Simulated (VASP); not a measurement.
Method: PBEsol GGA, VASP's PBE PAW potentials (set 64) (plane waves; VASP). For the alloy's cell: Settings: 520 eV cut-off, 9×9×9 Γ-centred mesh, tetrahedra with Blöchl corrections, potentials Nb_sv N Hf_pv.

```tsv
end member	E (eV/atom)	V (Å³/atom)	gap (eV)
HfN (rock salt)	-11.4965	11.32	0.00
NbN (rock salt)	-10.9512	10.48	0.00
```

An ordered cell with a fraction 0.25 of the second end member relaxes to

```
CELL_PARAMETERS angstrom
      4.46342     0.00000     0.00000
      0.00000     4.46342     0.00000
      0.00000     0.00000     4.46342
ATOMIC_POSITIONS crystal
  Nb 0.00000 0.00000 0.00000
  N  0.50000 0.50000 0.50000
  N  0.00000 0.00000 0.50000
  N  0.00000 0.50000 0.00000
  N  0.50000 0.00000 0.00000
  Hf 0.50000 0.50000 0.00000
  Hf 0.50000 0.00000 0.50000
  Hf 0.00000 0.50000 0.50000
```

Unless said otherwise, spin-orbit coupling is left out, though it shifts the bands of the heavy elements here.

Question: Estimate the mixing energy, the deviation from a linear volume and the gap.

Answer: Its energy is -11.3617 eV/atom, so the mixing energy is -2 meV/atom. The volume of 11.12 Å³/atom lies +0.0 % from the linear mean. The cell is without a gap at this level.
